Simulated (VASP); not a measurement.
Computed with PBE GGA with spin-orbit coupling, VASP's PBE PAW potentials (set 64) (plane waves; VASP).

The input files of a VASP run:

INCAR:
```
ISIF=2
PREC=Accurate
LNONCOLLINEAR=.TRUE.
ISMEAR=0   # Gaussian
LMAXMIX=6   # l cut-off of mixed one-centre charges
NELM=100   # most electronic steps
LSORBIT=.TRUE.
GGA_COMPAT=.FALSE.
SYSTEM=Tm
LCHARG=.FALSE.
ALGO=Normal   # blocked Davidson
LASPH=.TRUE.
LREAL=.FALSE.
GGA=PE   # PBE
ENCUT=300   # plane-wave cut-off (eV)
EDIFF=1E-6
SIGMA=0.1   # width (eV)
LWAVE=.FALSE.
LORBIT=11
```

File POSCAR:
```
Tm
1
    3.5821420000     0.0000000000     0.0000000000
   -1.7910710000     3.1022260000     0.0000000000
    0.0000000000     0.0000000000     5.5170180000
Tm
2
Direct
  0.3333330000   0.6666670000   0.2500000000
  0.6666670000   0.3333330000   0.7500000000
```

**KPOINTS**
```
Automatic mesh
0
Gamma
10 10 6
0 0 0
```

POTCAR, in this order: Tm (PBE.64 set). Program: vasp_ncl. The INCAR's line for the spin-polarised start is left out here.

What VASP printed:

File OSZICAR:
```
       N       E                     dE             d eps       ncg     rms          rms(c)
DAV:   1     0.444256235821E+03    0.44426E+03   -0.99367E+03 10648   0.361E+03
DAV:   2     0.113626398040E+03   -0.33063E+03   -0.30113E+03 10378   0.741E+02
DAV:   3     0.129010166357E+02   -0.10073E+03   -0.97856E+02  9146   0.234E+02
DAV:   4    -0.711365413031E+01   -0.20015E+02   -0.19504E+02 13650   0.951E+01
DAV:   5    -0.998900268848E+01   -0.28753E+01   -0.28315E+01 15488   0.378E+01    0.674E+01
DAV:   6    -0.144441715568E+02   -0.44552E+01   -0.12148E+01 11288   0.761E+01    0.445E+01
DAV:   7    -0.400751050359E+02   -0.25631E+02   -0.17466E+02  9920   0.132E+02    0.113E+02
DAV:   8    -0.291311707147E+02    0.10944E+02   -0.98390E+00 14028   0.373E+01    0.959E+01
DAV:   9    -0.911801261227E+01    0.20013E+02   -0.37234E+01  9210   0.130E+02    0.534E+01
DAV:  10    -0.110466395084E+02   -0.19286E+01   -0.76694E+00 14178   0.591E+01    0.578E+01
DAV:  11    -0.123887437989E+02   -0.13421E+01   -0.49786E+00 13630   0.279E+01    0.264E+01
DAV:  12    -0.115456886926E+02    0.84306E+00   -0.18136E+00 14234   0.120E+01    0.191E+01
DAV:  13    -0.110021481025E+02    0.54354E+00   -0.61537E-01 14972   0.838E+00    0.203E+01
DAV:  14    -0.110310161847E+02   -0.28868E-01   -0.18029E-01 12812   0.274E+00    0.229E+01
DAV:  15    -0.110046411844E+02    0.26375E-01   -0.63866E-03 13006   0.131E+00    0.232E+01
DAV:  16    -0.107335558866E+02    0.27109E+00   -0.45996E-02 11158   0.656E+00    0.236E+01
DAV:  17    -0.103882650350E+02    0.34529E+00   -0.94489E-01 10862   0.112E+01    0.248E+01
DAV:  18    -0.103263458345E+02    0.61919E-01   -0.15174E-01 11226   0.780E+00    0.244E+01
DAV:  19    -0.102664630799E+02    0.59883E-01   -0.13662E-01 12612   0.873E+00    0.225E+01
DAV:  20    -0.102585994267E+02    0.78637E-02   -0.70641E-02 14200   0.963E+00    0.198E+01
DAV:  21    -0.102307826225E+02    0.27817E-01   -0.12760E-01 13790   0.612E+00    0.182E+01
DAV:  22    -0.102657951393E+02   -0.35013E-01   -0.15067E-01 15314   0.515E+00    0.169E+01
DAV:  23    -0.102650125335E+02    0.78261E-03   -0.14788E-02 13358   0.105E+00    0.171E+01
DAV:  24    -0.102643934311E+02    0.61910E-03   -0.15264E-03 13996   0.397E-01    0.172E+01
DAV:  25    -0.102634926087E+02    0.90082E-03   -0.15040E-04 13408   0.165E-01    0.172E+01
DAV:  26    -0.102673224474E+02   -0.38298E-02   -0.84434E-04 11214   0.117E+00    0.170E+01
DAV:  27    -0.102666855808E+02    0.63687E-03   -0.23716E-04 13680   0.434E-01    0.169E+01
DAV:  28    -0.102624242734E+02    0.42613E-02   -0.10185E-02 11328   0.376E+00    0.159E+01
DAV:  29    -0.102561867663E+02    0.62375E-02   -0.12962E-02 13256   0.616E+00    0.145E+01
DAV:  30    -0.102553221339E+02    0.86463E-03   -0.58360E-03 12670   0.136E+00    0.143E+01
DAV:  31    -0.102535464563E+02    0.17757E-02   -0.15504E-03 14808   0.675E-01    0.141E+01
DAV:  32    -0.102494206896E+02    0.41258E-02   -0.59493E-03 14194   0.254E+00    0.132E+01
DAV:  33    -0.102361334028E+02    0.13287E-01   -0.90988E-03 12590   0.487E+00    0.122E+01
DAV:  34    -0.102141021141E+02    0.22031E-01   -0.21348E-02 12852   0.583E+00    0.104E+01
DAV:  35    -0.102261330959E+02   -0.12031E-01   -0.13106E-02 13660   0.225E+00    0.881E+00
DAV:  36    -0.102367035037E+02   -0.10570E-01   -0.37411E-03 12790   0.196E+00    0.689E+00
DAV:  37    -0.102505247337E+02   -0.13821E-01   -0.43979E-03 13876   0.407E+00    0.506E+00
DAV:  38    -0.102580183843E+02   -0.74937E-02   -0.22154E-03 13344   0.275E+00    0.392E+00
DAV:  39    -0.102589148692E+02   -0.89648E-03   -0.19231E-03 13082   0.196E+00    0.306E+00
DAV:  40    -0.102593336673E+02   -0.41880E-03   -0.27932E-03 13456   0.179E+00    0.233E+00
DAV:  41    -0.102595509336E+02   -0.21727E-03   -0.18013E-03 14166   0.894E-01    0.206E+00
DAV:  42    -0.102599318079E+02   -0.38087E-03   -0.45598E-04 14806   0.442E-01    0.184E+00
DAV:  43    -0.102606889794E+02   -0.75717E-03   -0.37089E-04 15122   0.878E-01    0.164E+00
DAV:  44    -0.102611462286E+02   -0.45725E-03   -0.42668E-04 13950   0.519E-01    0.158E+00
DAV:  45    -0.102615616090E+02   -0.41538E-03   -0.27822E-04 15590   0.542E-01    0.139E+00
DAV:  46    -0.102616983513E+02   -0.13674E-03   -0.10981E-04 15128   0.208E-01    0.136E+00
DAV:  47    -0.102621923408E+02   -0.49399E-03   -0.38915E-04 14510   0.853E-01    0.115E+00
DAV:  48    -0.102622643822E+02   -0.72041E-04   -0.77981E-04 12454   0.145E+00    0.650E-01
DAV:  49    -0.102622048839E+02    0.59498E-04   -0.38740E-04 12966   0.306E-01    0.428E-01
DAV:  50    -0.102622531321E+02   -0.48248E-04   -0.11803E-04 14654   0.447E-01    0.329E-01
DAV:  51    -0.102622609085E+02   -0.77764E-05   -0.53013E-05 14440   0.319E-01    0.277E-01
DAV:  52    -0.102622680014E+02   -0.70929E-05   -0.84881E-05 12784   0.759E-02    0.220E-01
DAV:  53    -0.102622669414E+02    0.10601E-05   -0.11999E-05 12656   0.252E-02    0.222E-01
DAV:  54    -0.102622659656E+02    0.97573E-06   -0.11603E-06  6056   0.281E-02
   1 F= -.10262266E+02 E0= -.10201560E+02  d E =-.121412E+00  mag=     0.0000     0.0000    -1.9590
```

**OUTCAR**
```
------------------------ aborting loop because EDIFF is reached ----------------------------------------
  FORCE on cell =-STRESS in cart. coord.  units (eV):
  Direction    XX          YY          ZZ          XY          YZ          ZX
  --------------------------------------------------------------------------------------
  Total       -0.4759455     -0.4759455      0.7154579     -0.0000012      0.0000000      0.0000000
  in kB      -12.4379031    -12.4379033     18.6970895     -0.0000320      0.0000000      0.0000000
  external PRESSURE =      -2.0595723 kB  Pullay stress =       0.0000000 kB
  volume of cell :       61.31
      direct lattice vectors                 reciprocal lattice vectors
     3.582142000  0.000000000  0.000000000     0.279162579  0.161174589  0.000000000
    -1.791071000  3.102226000  0.000000000     0.000000000  0.322349178  0.000000000
     0.000000000  0.000000000  5.517018000     0.000000000  0.000000000  0.181257339
 POSITION                                       TOTAL-FORCE (eV/Angst)
 -----------------------------------------------------------------------------------
     -0.00000      2.06815      1.37925        -0.000000      0.000000      0.000000
      1.79107      1.03407      4.13776         0.000000     -0.000000      0.000000
 -----------------------------------------------------------------------------------
    total drift:                               -0.003126      0.001805     -0.001447
  FREE ENERGIE OF THE ION-ELECTRON SYSTEM (eV)
  ---------------------------------------------------
  free  energy   TOTEN  =       -10.2622659656 eV

  energy  without entropy=      -10.1408539614  energy(sigma->0) =      -10.20155996

 total charge

# of ion       s       p       d       f       tot
--------------------------------------------------
    1        2.217   6.031   0.413  12.455  21.116
    2        2.217   6.031   0.413  12.455  21.116
--------------------------------------------------
tot          4.433  12.062   0.827  24.909  42.231

 magnetization (x)

# of ion       s       p       d       f       tot
--------------------------------------------------
    1        0.000   0.000   0.000  -0.000  -0.000
    2        0.000   0.000   0.000  -0.000  -0.000
--------------------------------------------------
tot          0.000   0.000   0.000  -0.000  -0.000

 magnetization (y)

# of ion       s       p       d       f       tot
--------------------------------------------------
    1        0.000   0.000   0.000   0.000   0.000
    2        0.000   0.000  -0.000   0.000   0.000
--------------------------------------------------
tot          0.000   0.000   0.000   0.000   0.000

 magnetization (z)

# of ion       s       p       d       f       tot
--------------------------------------------------
    1       -0.002   0.030   0.046  -1.157  -1.084
    2       -0.002   0.030   0.046  -1.157  -1.084
--------------------------------------------------
tot         -0.005   0.060   0.092  -2.314  -2.167

 Ion:    1  E_soc:     -2.1509219

 Ion:    2  E_soc:     -2.1509219
```
(Selected blocks of OUTCAR.)

### OUTCAR
```
 val. band max:        2.1791580905   @ k =   0.3000   0.0000   0.1667

 cond. band min:       2.1802621930   @ k =   0.2000   0.2000   0.3333


 Fermi energy:         2.1801317726

 k-point     1 :       0.0000    0.0000    0.0000
  band No.  band energies     occupation
      1     -48.3972      1.00000
      2     -48.3466      1.00000
      3     -47.9211      1.00000
      4     -47.8678      1.00000
      5     -25.2096      1.00000
      6     -25.0503      1.00000
      7     -25.0087      1.00000
      8     -24.8268      1.00000
      9     -20.0443      1.00000
     10     -19.9523      1.00000
     11     -19.7365      1.00000
     12     -19.6084      1.00000
     13     -19.4746      1.00000
     14     -19.4273      1.00000
     15     -19.3307      1.00000
     16     -19.2938      1.00000
     17      -3.1722      1.00000
     18      -3.0224      1.00000
     19       0.0788      1.00000
     20       0.0868      1.00000
     21       0.0952      1.00000
     22       0.1125      1.00000
     23       0.1700      1.00000
     24       0.2283      1.00000
     25       0.2687      1.00000
     26       0.4885      1.00000
     27       0.5075      1.00000
     28       0.5459      1.00000
     29       0.6402      1.00000
     30       0.6439      1.00000
     31       0.6961      1.00000
     32       0.7248      1.00000
     33       1.2623      1.00000
     34       1.2841      1.00000
     35       1.4664      1.00000
     36       1.4714      1.00000
     37       1.6006      1.00000
     38       1.6475      1.00000
     39       1.8177      1.00000
     40       1.8224      1.00000
     41       1.8289      1.00000
     42       1.8914      0.99998
     43       2.1087      0.84377
     44       2.1348      0.73939
     45       2.1539      0.64452
     46       2.1547      0.64066
     47       2.1628      0.59676
     48       2.1898      0.44535
     49       3.5642      0.00000
     50       3.6083      0.00000
     51       4.7644      0.00000
...
```

At this cut-off the stress carries a Pulay error, which pulls relaxed volumes low. The run starts ferromagnetic, with moments along c; whether another magnetic state lies lower isn't tested here. PBE without a Hubbard U leaves the 4f bands partly filled at the Fermi level, whereas in real Tm metal the 4f electrons are localised and their occupied levels lie well below it. The 4f occupation, moments and bands here are thus the functional's, not the metal's.

The structure comes from a computed database's Tm entry; how it stands against other phases isn't given here. The cell was not relaxed at this level. The run is one of a series of settings (GGA_COMPAT = .FALSE., ISPIN removed, LNONCOLLINEAR = .TRUE., LSORBIT = .TRUE., another spin-polarised start, program vasp_ncl against the base run), some of them coarse on purpose.
